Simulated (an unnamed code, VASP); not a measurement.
# Cross-check of Al (111) between VASP and the unnamed code, part 2 of 2

Wanted: the spread between two codes on one cell, functional and k mesh. Of the first pair: The structure shown is the start of the unnamed-code relaxation below; VASP solves that cell, so the two are compared at the walk's first step.

VASP 6.6.1 and the unnamed code.

So far. Step 4 (Comparison): The forces differ by 3.3 meV/Å r.m.s., which is 5.7 % of the r.m.s. force of 0.058 eV/Å (both taken over all components). Where the cell holds vacuum, a pressure given here is an average over it and none of the material. Step 5 (unnamed code: relaxation, RPBE): This is the run of step 2 again, met here at its other cell.

### 6. VASP: single point, RPBE, relaxed atoms in a fixed cell, pair 2

Level of this step: RPBE; plane waves and PAW (Al) (VASP).

The same cell, functional, mesh and smearing now go to VASP, with its own data sets.

INCAR reads:

```
SYSTEM = Al
PREC = Accurate
ENCUT = 400
EDIFF = 1E-06
NELM = 120
ISMEAR = -1
SIGMA = 0.1
LREAL = .FALSE.
ALGO = Normal
GGA = RP
NBANDS = 12
LORBIT = 11
LWAVE = .FALSE.
LCHARG = .FALSE.
ISIF = 2
LDIPOL = .TRUE.
IDIPOL = 3
DIPOL = 0.5 0.5 0.5
LVHAR = .TRUE.
LASPH = .TRUE.
GGA_COMPAT = .FALSE.
NELMDL = -8
KPAR = 4
```

POSCAR reads:

```
Al
1.0
    2.8637824638      0.0000000000      0.0000000000
    1.4318912319      2.4801083646      0.0000000000
    0.0000000000      0.0000000000     25.0148057707
Al
4
Direct
    0.0000000000      0.0000000000      0.3597869231
    0.3333333333      0.3333333333      0.4532623077
    0.6666666667      0.6666666667      0.5458674846
    0.0000000000      0.0000000000      0.6403198113
```

KPOINTS reads:

```
Automatic mesh
0
Gamma
12 12 1
0 0 0
```

The projector-augmented-wave data sets are Al (PBE family, release 64).

The run is started by

```
$ mpirun -np 4 vasp_std
```

Numbers of over 12 decimals in the logs are rounded to 6 here.

Output:

```text
[banner, memory and clock lines left out]
running    4 mpi-ranks, on    1 nodes
[...]
[... a notice as in an earlier step ...]

 LDA part: xc-table for (Slater+PW92), standard interpolation
 POSCAR, INCAR and KPOINTS ok, starting setup
[...]
entering main loop
       N       E                     dE             d eps       ncg     rms          rms(c)
DAV:   1     0.249624901394E+02    0.24962E+02   -0.34303E+03   456   0.570E+02
DAV:   2    -0.124505822814E+02   -0.37413E+02   -0.34065E+02   636   0.983E+01
DAV:   3    -0.139226550629E+02   -0.14721E+01   -0.14431E+01   564   0.202E+01
DAV:   4    -0.139720007204E+02   -0.49346E-01   -0.49272E-01   628   0.464E+00
[...]
DAV:  25    -0.133728877349E+02   -0.10224E-04   -0.83909E-07   412   0.173E-03    0.309E-04
DAV:  26    -0.133728898190E+02   -0.20842E-05   -0.74722E-08   424   0.741E-04    0.208E-04
DAV:  27    -0.133728904918E+02   -0.67274E-06   -0.30143E-08   380   0.440E-04
   1 F= -.13372890E+02 E0= -.13341706E+02  d E =-.623691E-01
```

From OUTCAR (step 6):

```text
  Total       -0.7354617     -0.7354617      0.0891519      0.0000000      0.0000000      0.0000000
  in kB       -6.6322798     -6.6322798      0.8039582      0.0000000      0.0000000      0.0000000
  external PRESSURE =      -4.1535338 kB  Pullay stress =       0.0000000 kB

 POSITION                                       TOTAL-FORCE (eV/Angst)
 -----------------------------------------------------------------------------------
      0.00000      0.00000      9.00000         0.000000      0.000000     -0.057537
      1.43189      0.82670     11.33827        -0.000000     -0.000000      0.066043
      2.86378      1.65341     13.65477         0.000000     -0.000000     -0.001938
      0.00000      0.00000     16.01748         0.000000      0.000000     -0.006568
 -----------------------------------------------------------------------------------
    total drift:                               -0.000000     -0.000000      0.000004

  FREE ENERGIE OF THE ION-ELECTRON SYSTEM (eV)
  ---------------------------------------------------
  free  energy   TOTEN  =       -13.3728904918 eV

  energy  without entropy=      -13.3105214046  energy(sigma->0) =      -13.34170595

[... 2 parts as in an earlier step ...]

[... 1 further part left out ...]
[key lines of the parts left out:]
E-fermi :   0.5682
```

### 7. Side by side

The two programs side by side:

```
                                   quantity  unnamed  VASP  difference
 work function, lower of the two faces (eV)    3.97  3.97        0.00
work function, higher of the two faces (eV)    3.97  3.97        0.00
```

Forces (eV/Å; atoms numbered as in POSCAR):

```
atom       unnamed x, y, z          VASP x, y, z
 Al1  0.000, 0.000, -0.065  0.000, 0.000, -0.058
 Al2   0.000, 0.000, 0.065   0.000, 0.000, 0.066
 Al3   0.000, 0.000, 0.000  0.000, 0.000, -0.002
 Al4   0.000, 0.000, 0.001  0.000, 0.000, -0.007
```

The forces differ by 3.1 meV/Å r.m.s., which is 12.4 % of the r.m.s. force of 0.025 eV/Å (both taken over all components). Where the cell holds vacuum, a pressure given here is an average over it and none of the material.

### 8. The unnamed code: single point, RPBE, pair 3

A single point takes one fixed geometry, so differences don't come from the geometry; what else differs is listed under the comparison. This pair takes another cell of the material, with 16 atoms against 4 for the pair before.

The cell is taken from a series of runs on this material, whose earlier steps may have relaxed, scaled, displaced or heated it; both programs get it as it stands.

input.yaml reads:

```yaml
crystal:
  lattice:
    - [5.7275649276, 0.0, 0.0]
    - [2.8637824638, 4.9602167292, 0.0]
    - [0.0, 0.0, 27.9906649079]
  atoms:
    - { symbol: Al, position: [0.0, 0.0, 0.3215357702] }
    - { symbol: Al, position: [0.1666666667, 0.1666666667, 0.4050732138] }
    - { symbol: Al, position: [0.3342100468, 0.3342100468, 0.4880191059] }
    - { symbol: Al, position: [-0.0010194351, -0.0010194351, 0.571142774] }
    - { symbol: Al, position: [0.0, 0.5, 0.3215357702] }
    - { symbol: Al, position: [0.1666666667, 0.6666666667, 0.4050732138] }
    - { symbol: Al, position: [0.3342100468, 0.8315799064, 0.4880191059] }
    - { symbol: Al, position: [-0.0010194351, 0.5020388701, 0.571142774] }
    - { symbol: Al, position: [0.5, 0.0, 0.3215357702] }
    - { symbol: Al, position: [0.6666666667, 0.1666666667, 0.4050732138] }
    - { symbol: Al, position: [0.8315799064, 0.3342100468, 0.4880191059] }
    - { symbol: Al, position: [0.5020388701, -0.0010194351, 0.571142774] }
    - { symbol: Al, position: [0.5, 0.5, 0.3215357702] }
    - { symbol: Al, position: [0.6666666667, 0.6666666667, 0.4050732138] }
    - { symbol: Al, position: [0.8333333333, 0.8333333333, 0.4874014127] }
    - { symbol: Al, position: [0.5, 0.5, 0.5753349864] }
kpoints:
  mp_grid: { grid: [6, 6, 1] }
hamiltonian:
  xc: rpbe
scf:
  occupations: { method: fermi_dirac, width: 0.1 }
  convergence: { dr2_threshold: 1.0e-08 }
efield:
  axis: 3
  dipole_correction: true
  ramp_position: 0.97
  ramp_width: 0.06
output:
  write_potential: true
  write_density: true
  volumetric_format: npy
```

The run is started by

```
$ dft run input.yaml --threads 4 --pin off --max-ram 6144MiB --backend cpu --events-out ev --progress --plain --runs-dir out
```

Output:

```text
[...]
Crystal: 16 atoms, lattice volume = 795.214 Å³
Basis set: ecut = 420 eV, 15657 PW (Γ)
Bands: 40, of which v1, the nominal top of the filled ones, is band 24 counted from 1 (23 counted from 0)
Symmetry: 6 space group operations
[...]
k-points: 7 of 36 (time reversal used)
[...]
k-point 1: bands = [... 20 lower, -1.3349, -1.0863, -1.0790, -0.6130, -0.6041, -0.2704, -0.0684, 0.6251, ... 12 higher]
  k-point 2: bands = [... 20 lower, -0.8848, -0.8801, -0.2693, 0.1869, 0.3520, 0.3586, 0.7128, 0.9901, ... 12 higher]
  k-point 6: bands = [... 20 lower, -1.4398, -0.5566, -0.5551, 0.4873, 1.2381, 1.2952, 1.3422, 1.9778, ... 12 higher]
[key lines of the parts left out:]
SCF converged after 7 iterations
Free energy (F): -8644.448515 eV
Fermi energy:    0.069590 eV
Dipole field:    D = 0.000134 V/Å  (p = 0.000591 e·Å, saw-weighted, corrected)
Work function:   Φ+ = 3.9668 eV   Φ− = 3.9705 eV
```

The job ended after 7.3 s (4 threads of Arm Neoverse V1, shared host; peak memory 1 GiB).

### 9. VASP: single point, RPBE, pair 3

The same cell, functional, mesh and smearing now go to VASP, with its own data sets.

INCAR, as its differences from that of step 6:

```diff
@@ -10,3 +10,3 @@
 GGA = RP
-NBANDS = 12
+NBANDS = 40
 LORBIT = 11
@@ -17,3 +17,3 @@
 IDIPOL = 3
-DIPOL = 0.5 0.5 0.5
+DIPOL = 0.5 0.5 0.447
 LVHAR = .TRUE.
```

POSCAR reads:

```
Al
1.0
    5.7275649276      0.0000000000      0.0000000000
    2.8637824638      4.9602167292      0.0000000000
    0.0000000000      0.0000000000     27.9906649079
Al
16
Direct
    1.0000000000      0.0000000000      0.3215357702
    0.1666666667      0.1666666667      0.4050732138
    0.3342100468      0.3342100468      0.4880191059
    0.9989805649      0.9989805649      0.5711427740
    1.0000000000      0.5000000000      0.3215357702
    0.1666666667      0.6666666667      0.4050732138
    0.3342100468      0.8315799064      0.4880191059
    0.9989805649      0.5020388701      0.5711427740
    0.5000000000      0.0000000000      0.3215357702
    0.6666666667      0.1666666667      0.4050732138
    0.8315799064      0.3342100468      0.4880191059
    0.5020388701      0.9989805649      0.5711427740
    0.5000000000      0.5000000000      0.3215357702
    0.6666666667      0.6666666667      0.4050732138
    0.8333333333      0.8333333333      0.4874014127
    0.5000000000      0.5000000000      0.5753349864
```

KPOINTS reads:

```
Automatic mesh
0
Gamma
6 6 1
0 0 0
```

The run is started by

```
$ mpirun -np 4 vasp_std
```

Output:

```text
[banner, memory and clock lines left out]
running    4 mpi-ranks, on    1 nodes
[...]
[... a notice as in an earlier step ...]

 LDA part: xc-table for (Slater+PW92), standard interpolation
 POSCAR, INCAR and KPOINTS ok, starting setup
[...]
entering main loop
       N       E                     dE             d eps       ncg     rms          rms(c)
DAV:   1     0.149161505724E+03    0.14916E+03   -0.12332E+04   560   0.689E+02
DAV:   2    -0.453255586915E+02   -0.19449E+03   -0.18278E+03   808   0.136E+02
DAV:   3    -0.554447454216E+02   -0.10119E+02   -0.97562E+01   680   0.306E+01
DAV:   4    -0.558862303753E+02   -0.44148E+00   -0.44095E+00   952   0.779E+00
[...]
DAV:  29    -0.534797045145E+02   -0.15217E-05   -0.37812E-08   448   0.621E-04    0.167E-04
DAV:  30    -0.534797057731E+02   -0.12586E-05   -0.48439E-08   416   0.746E-04    0.298E-04
DAV:  31    -0.534797061535E+02   -0.38042E-06   -0.16785E-08   432   0.571E-04
   1 F= -.53479706E+02 E0= -.53355073E+02  d E =-.249267E+00
```

Parts of OUTCAR (step 9):

```text
  Total       -2.9150361     -2.9150361      0.4418105      0.0000000     -0.0000000      0.0000000
  in kB       -5.8731437     -5.8731437      0.8901490      0.0000000     -0.0000000      0.0000000
  external PRESSURE =      -3.6187128 kB  Pullay stress =       0.0000000 kB

 POSITION                                       TOTAL-FORCE (eV/Angst)
 -----------------------------------------------------------------------------------
      0.00000      0.00000      9.00000        -0.004328     -0.002499     -0.060701
      1.43189      0.82670     11.33827         0.000000     -0.000000      0.093586
      2.87131      1.65775     13.65998         0.002868      0.001656     -0.013025
      8.58259      4.95516     15.98667         0.063848      0.036863      0.069387
      1.43189      2.48011      9.00000         0.000000      0.004997     -0.060701
      2.86378      3.30681     11.33827        -0.000685      0.000395      0.060242
      4.29567      4.12482     13.65998         0.000000     -0.003312     -0.013025
      7.15946      2.49022     15.98667        -0.000000     -0.073725      0.069387
      2.86378      0.00000      9.00000         0.004328     -0.002499     -0.060701
      4.29567      0.82670     11.33827         0.000000     -0.000791      0.060242
      5.72003      1.65775     13.65998        -0.002868      0.001656     -0.013025
      5.73632      4.95516     15.98667        -0.063848      0.036863      0.069387
      4.29567      2.48011      9.00000         0.000000     -0.000000     -0.048106
      5.72756      3.30681     11.33827         0.000685      0.000395      0.060242
      7.15946      4.13351     13.64269         0.000000     -0.000000     -0.033798
      4.29567      2.48011     16.10401         0.000000     -0.000000     -0.179389
 -----------------------------------------------------------------------------------
    total drift:                               -0.000000     -0.000000     -0.000090

  FREE ENERGIE OF THE ION-ELECTRON SYSTEM (eV)
  ---------------------------------------------------
  free  energy   TOTEN  =       -53.4797061535 eV

  energy  without entropy=      -53.2304394799  energy(sigma->0) =      -53.35507282

[... 3 further parts left out ...]
[key lines of the parts left out:]
E-fermi :   0.0852
```

### 10. Side by side

Compared:

```csv
quantity,unnamed code,VASP,difference
"work function, lower of the two faces (eV)",3.97,3.97,0.00
"work function, higher of the two faces (eV)",3.97,3.97,0.00
```

Where the cell holds vacuum, a pressure given here is an average over it and none of the material.

### 11. Results

| Quantity | Value |
| --- | --- |
| r.m.s. force difference (single point, RPBE, start cell, pair 1) | 3.3 meV/Å |
| difference in work function, higher of the two faces (single point, RPBE, relaxed atoms in a fixed cell, pair 2) | -0.0025 eV |
| difference in work function, higher of the two faces (single point, RPBE, pair 3) | -0.0023 eV |

**Reading.** The r.m.s. force difference is 3.3 meV/Å (single point, RPBE, start cell, pair 1), within the 12 meV/Å picked in this series as the mark of a large difference. Such differences can come from data sets, numerical settings and the points named under the comparisons, not from the functional's error against experiment.

[Lines on the potential files, build, host, timing and source positions are cut from VASP's logs without a mark.]

[Logs are printed without paths, hosts, clocks, repeated set-up lines and the standing remarks that a program may print on its own settings, such as how far it seeks lower states.]

[Hosts, paths, dates, database ids (printed as entryN), source tags and the programs' standing remarks are cut or masked in the printed files.]

[VASP runs that did not converge can be left out without a line of their own.]
